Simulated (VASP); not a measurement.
Level of theory: PBEsol GGA, VASP's PBE PAW potentials (set 64) (plane waves; VASP). For the alloy's cell: Settings: 400 eV cut-off, 8×8×2 Γ-centred mesh, tetrahedra with Blöchl corrections, potentials Zn Se Hg.

| end member | E (eV/atom) | V (Å³/atom) | gap (eV) |
|---|---|---|---|
| HgSe (zinc blende) | -2.4052 | 28.98 | 0.00 |
| ZnSe (zinc blende) | -3.3859 | 22.36 | 1.24 |

An ordered cell with a fraction 0.75 of the second end member relaxes to

```xyz
8
Lattice="0.0000 2.8734 2.8734 2.8734 0.0000 2.8734 11.5507 11.5507 -0.0573" Properties=species:S:1:pos:R:3 pbc="T T T"
Zn     2.9553     2.9553     5.6648
Zn     5.7641     5.7641     5.7293
Zn     5.7074     5.7074     0.0393
Se     1.4825     1.4825     1.3908
Se     4.2965     4.2965     1.4502
Se     7.1060     7.1060     1.5141
Se    10.2317    10.2317     1.2617
Hg     8.6164     8.6164     0.0037
```

Unless said otherwise, spin-orbit coupling is left out, though it shifts the bands of the heavy elements here.

Q: Estimate the mixing energy, the deviation from a linear volume and the gap.

A: Its energy is -3.1166 eV/atom, so the mixing energy is 24 meV/atom. The volume of 23.90 Å³/atom lies -0.5 % from the linear mean. The cell is gapped, 0.17 eV.
